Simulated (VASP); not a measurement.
# KCrO3 (Pm-3m) in VASP: single point with r2SCAN+U

Aim: the single point of KCrO3 with r2SCAN+U.

Program: VASP 6.6.1. These are calculated values, not measurements. Logs are shortened: lines on timing, memory, paths and dates and some standing lists are left out, and cuts for length are marked.

## 1. The cell of the first run

The structure is cubic, space group Pm-3m (No. 221). The conventional cell has a = 3.689 Å, b = 3.689 Å, c = 3.689 Å, α = 90.00°, β = 90.00°, γ = 90.00°. Cr (site symmetry m-3m) has 6 O at 1.84 Å within 2.4 Å. Within 2.4 Å of O (site symmetry 4/mmm) lie 2 Cr at 1.84 Å. Within 3.4 Å of K (site symmetry m-3m) lie 12 O at 2.61 Å and 8 Cr at 3.19 Å.

## 2. Single point, r2SCAN+U, collinear spin, ferromagnetic start

Contents of POSCAR:

```
KCrO3
1.0
    3.6886630200      0.0000000000      0.0000000000
    0.0000000000      3.6886630200      0.0000000000
    0.0000000000      0.0000000000      3.6886630200
Cr O K
1 3 1
Direct
    0.0000000000      0.0000000000      0.0000000000
    0.5000000000      0.0000000000      0.0000000000
    0.0000000000      0.5000000000      0.0000000000
    0.0000000000      0.0000000000      0.5000000000
    0.5000000000      0.5000000000      0.5000000000
```

Contents of INCAR.step1:

```
PREC = Accurate
ENCUT = 520
ISMEAR = -1
SIGMA = 0.1
LREAL = F
LASPH = T
NELM = 150
ISPIN = 2
MAGMOM = 1 0 0 0 0
LMAXMIX = 4
LDAU = T
LDAUTYPE = 2
LDAUL = 2 -1 -1
LDAUU = 1.9 0 0
LDAUJ = 0 0 0
NBANDS = 32
GGA = PE
ALGO = Normal
EDIFF = 1E-4
LWAVE = T
LCHARG = F
```

Contents of INCAR.step2:

```
PREC = Accurate
ENCUT = 520
EDIFF = 1E-6
ISMEAR = -1
SIGMA = 0.1
LREAL = F
LASPH = T
NELM = 150
ALGO = Normal
ISIF = 2
LWAVE = F
LCHARG = F
ISPIN = 2
MAGMOM = 1 0 0 0 0
LORBIT = 11
LMAXMIX = 4
LDAU = T
LDAUTYPE = 2
LDAUL = 2 -1 -1
LDAUU = 1.9 0 0
LDAUJ = 0 0 0
LDAUPRINT = 1
METAGGA = R2SCAN
LMIXTAU = T
NBANDS = 32
ISTART = 1
```

Contents of KPOINTS:

```
regular mesh
0
Gamma
  6 6 6
```

Potentials or basis: VASP PAW PBE potentials, release 64 (Cr_pv, O, K_sv).

On the command line:

```
cat potpaw_PBE.64/Cr_pv/POTCAR potpaw_PBE.64/O/POTCAR potpaw_PBE.64/K_sv/POTCAR > POTCAR
cp INCAR.step1 INCAR
mpirun -np 1 vasp_std > vasp.out
cp INCAR.step2 INCAR
mpirun -np 1 vasp_std > vasp.out
```

OUTCAR:

```text
PREC = Accurate
   ENCUT = 520
   EDIFF = 1E-6
   ISMEAR = -1
   LREAL = F
   LASPH = T
   NELM = 150
   ISIF = 2
   ISPIN = 2
   LORBIT = 11
   METAGGA = R2SCAN
   ISTART = 1

 ion  position               nearest neighbor table
   1  0.000  0.000  0.000-   2 1.84   3 1.84   4 1.84   4 1.84   3 1.84   2 1.84   5 3.19   5 3.19
                             5 3.19   5 3.19   5 3.19   5 3.19   5 3.19   5 3.19
   2  0.500  0.000  0.000-   1 1.84   1 1.84   5 2.61   5 2.61   5 2.61   5 2.61
   3  0.000  0.500  0.000-   1 1.84   1 1.84   5 2.61   5 2.61   5 2.61   5 2.61
   4  0.000  0.000  0.500-   1 1.84   1 1.84   5 2.61   5 2.61   5 2.61   5 2.61
   5  0.500  0.500  0.500-   2 2.61   3 2.61   4 2.61   2 2.61   3 2.61   2 2.61   4 2.61   2 2.61
                             3 2.61   4 2.61   3 2.61   4 2.61   1 3.19   1 3.19   1 3.19   1 3.19

  LATTYP: Found a simple cubic cell.
 ALAT       =     3.6886630200

  Lattice vectors:

 A1 = (   3.6886630200,   0.0000000000,   0.0000000000)
 A2 = (   0.0000000000,   3.6886630200,   0.0000000000)
 A3 = (   0.0000000000,   0.0000000000,   3.6886630200)

Analysis of symmetry for initial positions (statically):
=====================================================================
 Subroutine PRICEL returns:
 Original cell was already a primitive cell.

 Routine SETGRP: Setting up the symmetry group for a
 simple cubic supercell.

 Subroutine GETGRP returns: Found 48 space group operations
 (whereof 48 operations were pure point group operations)
 out of a pool of 48 trial point group operations.

The static configuration has the point symmetry O_h .

Analysis of symmetry for dynamics (positions and initial velocities):
=====================================================================
 Subroutine PRICEL returns:
 Original cell was already a primitive cell.

 Routine SETGRP: Setting up the symmetry group for a
 simple cubic supercell.

 Subroutine GETGRP returns: Found 48 space group operations
 (whereof 48 operations were pure point group operations)
 out of a pool of 48 trial point group operations.

The dynamic configuration has the point symmetry O_h .

Analysis of structural, dynamic, and magnetic symmetry:
=====================================================================
 Subroutine PRICEL returns:
 Original cell was already a primitive cell.

 Routine SETGRP: Setting up the symmetry group for a
 simple cubic supercell.

 Subroutine GETGRP returns: Found 48 space group operations
 (whereof 48 operations were pure point group operations)
 out of a pool of 48 trial point group operations.

[... 174 lines left out ...]
  o =  0.6178  v =  1.0000  0.0000  0.0000  0.0000  0.0000  0.0000  0.0000  0.0000  0.0000  0.0000      0.0000  0.0000  0.0000  0.0000  0.0000  0.0000  0.0000  0.0000  0.0000  0.0000

 number of electron      39.0000003 magnetization       1.0003146

 Free energy of the ion-electron system (eV)
  ---------------------------------------------------
  ext. energy  EPLUGINS =         0.00000000
  ---------------------------------------------------
  free energy    TOTEN  =       -45.87001541 eV

  energy without entropy =      -45.79126434  energy(sigma->0) =      -45.83063987

 E-fermi :   3.8726     XC(G=0): -12.5662

 val. band max:        3.6809424939   @ k =   0.5000   0.5000   0.5000
 cond. band min:       3.9376225622   @ k =   0.3333   0.3333   0.1667
 fundamental gap:      0.2566800683
 Fermi energy:         3.8725860216

 spin component 1

 k-point     1 :       0.0000    0.0000    0.0000
  band No.  band energies     occupation
      1     -43.3444      1.00000
      2     -43.3444      1.00000
      3     -43.3443      1.00000
      4     -24.6949      1.00000
      5     -15.8638      1.00000
      6     -14.5028      1.00000
[... 669 lines left out ...]
     30      17.3816      0.00000
     31      17.8786      0.00000
 Fermi energy:         3.8725860216

 spin component 2

 k-point     1 :       0.0000    0.0000    0.0000
  band No.  band energies     occupation
      1     -41.1978      1.00000
      2     -41.1978      1.00000
      3     -41.1977      1.00000
      4     -24.7163      1.00000
      5     -16.1356      1.00000
      6     -14.8095      1.00000
[... 669 lines left out ...]
     30      17.3735      0.00000
     31      17.9168      0.00000
 [bands above 31 left out]

------------------------ aborting loop because EDIFF is reached ----------------------------------------

  FORCE on cell =-STRESS in cart. coord.  units (eV):
  Direction    XX          YY          ZZ          XY          YZ          ZX
  --------------------------------------------------------------------------------------
  -------------------------------------------------------------------------------------
  Total        4.8436762      4.8436762      4.8436762     -0.0000000      0.0000000     -0.0000000
  in kB      154.6246528    154.6246528    154.6246528     -0.0000000      0.0000000     -0.0000000
  external PRESSURE =     154.6246528 kB  Pullay stress =       0.0000000 kB

 VOLUME and BASIS-vectors are now :
 -----------------------------------------------------------------------------
  energy-cutoff  :      520.00
  volume of cell :       50.19
      direct lattice vectors                 reciprocal lattice vectors
     3.688663020  0.000000000  0.000000000     0.271100937  0.000000000  0.000000000
     0.000000000  3.688663020  0.000000000     0.000000000  0.271100937  0.000000000
     0.000000000  0.000000000  3.688663020     0.000000000  0.000000000  0.271100937

 POSITION                                       TOTAL-FORCE (eV/Angst)
 -----------------------------------------------------------------------------------
      0.00000      0.00000      0.00000         0.000000      0.000000      0.000000
      1.84433      0.00000      0.00000         0.000000      0.000000      0.000000
      0.00000      1.84433      0.00000         0.000000      0.000000      0.000000
      0.00000      0.00000      1.84433         0.000000      0.000000      0.000000
      1.84433      1.84433      1.84433         0.000000      0.000000      0.000000
 -----------------------------------------------------------------------------------
    total drift:                                0.000000      0.000000     -0.000000

  FREE ENERGIE OF THE ION-ELECTRON SYSTEM (eV)
  ---------------------------------------------------
  free  energy   TOTEN  =       -45.8700154079 eV

  energy  without entropy=      -45.7912643408  energy(sigma->0) =      -45.83063987

 total charge

# of ion       s       p       d       tot
------------------------------------------
    1        1.076   6.566   3.947  11.588
    2        1.583   3.489   0.000   5.071
    3        1.583   3.489   0.000   5.071
    4        1.583   3.489   0.000   5.071
    5        1.971   5.729   0.073   7.773
--------------------------------------------------
tot          7.795  22.761   4.020  34.576

 magnetization (x)

# of ion       s       p       d       tot
------------------------------------------
    1        0.499   0.017   1.462   1.978
    2       -0.003  -0.155   0.000  -0.158
    3       -0.003  -0.155   0.000  -0.158
    4       -0.003  -0.155   0.000  -0.158
    5       -0.000  -0.009   0.000  -0.009
--------------------------------------------------
tot          0.490  -0.457   1.462   1.495
```

OUTCAR.step1:

```text
PREC = Accurate
   ENCUT = 520
   ISMEAR = -1
   LREAL = F
   LASPH = T
[... 1611 lines left out ...]
      1.84433      0.00000      0.00000         0.000000      0.000000      0.000000
      0.00000      1.84433      0.00000         0.000000      0.000000      0.000000
      0.00000      0.00000      1.84433         0.000000      0.000000      0.000000
      1.84433      1.84433      1.84433         0.000000      0.000000      0.000000
 -----------------------------------------------------------------------------------
    total drift:                                0.000000      0.000000     -0.000000

  FREE ENERGIE OF THE ION-ELECTRON SYSTEM (eV)
  ---------------------------------------------------
  free  energy   TOTEN  =       -31.2810018264 eV

  energy  without entropy=      -31.2270732901  energy(sigma->0) =      -31.25403756
```

OSZICAR.step1:

```text
N       E                     dE             d eps       ncg     rms          rms(c)
DAV:   1     0.407432107311E+03    0.40743E+03   -0.20441E+04  2560   0.131E+03
DAV:   2    -0.173655420726E+02   -0.42480E+03   -0.40058E+03  2824   0.407E+02
DAV:   3    -0.447289710921E+02   -0.27363E+02   -0.27020E+02  3144   0.109E+02
DAV:   4    -0.458221885538E+02   -0.10932E+01   -0.10902E+01  3888   0.150E+01
DAV:   5    -0.458307416435E+02   -0.85531E-02   -0.85514E-02  3192   0.127E+00    0.386E+01
DAV:   6    -0.455889614674E+02    0.24178E+00   -0.21375E+02  3208   0.763E+01    0.664E+02
DAV:   7    -0.415704239471E+02    0.40185E+01   -0.11645E+01  2632   0.180E+01    0.489E+01
DAV:   8    -0.342930443759E+02    0.72774E+01   -0.84117E+01  2864   0.757E+01    0.174E+01
DAV:   9    -0.315765047572E+02    0.27165E+01   -0.39149E+00  2904   0.177E+01    0.951E+00
DAV:  10    -0.313371243533E+02    0.23938E+00   -0.38006E-01  3208   0.443E+00    0.828E+00
DAV:  11    -0.313051073246E+02    0.32017E-01   -0.36087E-02  3040   0.133E+00    0.732E+00
DAV:  12    -0.312796159779E+02    0.25491E-01   -0.58098E-02  3064   0.235E+00    0.699E+00
DAV:  13    -0.312807683021E+02   -0.11523E-02   -0.70127E-03  2928   0.537E-01    0.680E+00
DAV:  14    -0.312806940105E+02    0.74292E-04   -0.11387E-03  3104   0.262E-01    0.664E+00
DAV:  15    -0.312808795066E+02   -0.18550E-03   -0.44711E-04  2672   0.195E-01    0.642E+00
DAV:  16    -0.312812657070E+02   -0.38620E-03   -0.33351E-04  2328   0.151E-01    0.607E+00
DAV:  17    -0.312811013068E+02    0.16440E-03   -0.86370E-05  1528   0.870E-02    0.573E+00
DAV:  18    -0.312810018264E+02    0.99480E-04   -0.20091E-05  1328   0.413E-02
   1 F= -.31281002E+02 E0= -.31254038E+02  d E =-.539285E-01  mag=     0.8290
```

Wall time 16 min (1 thread of Oxide Virtual Turin-like, shared host); peak memory 0.18 GiB.

Results:

```yaml
Free_energy: -45.8700 eV
Pressure: 15.5 GPa
Band_gap_on_the_k_mesh: zero (filled and empty bands overlap)
Net_moment: 1.00 μB per cell
Site_moments: Cr +1.98; O -0.16; K -0.01 μB
Valence_electrons_inside_the_program's_atomic_spheres: Cr 11.59; O 5.07; K 7.77
```

Eigenvalues of the final occupation matrices:
| site | spin | trace | eigenvalues |
| --- | --- | --- | --- |
| site 1 d | 1 | 2.73 | 0.44 0.44 0.62 0.62 0.62 |
| site 1 d | 2 | 1.26 | 0.17 0.17 0.17 0.38 0.38 |

Caveat: the PAW data sets were made with another functional, which shifts forces and pressure a little; a cell with one magnetic atom can't hold antiferromagnetic order, which such compounds often take.
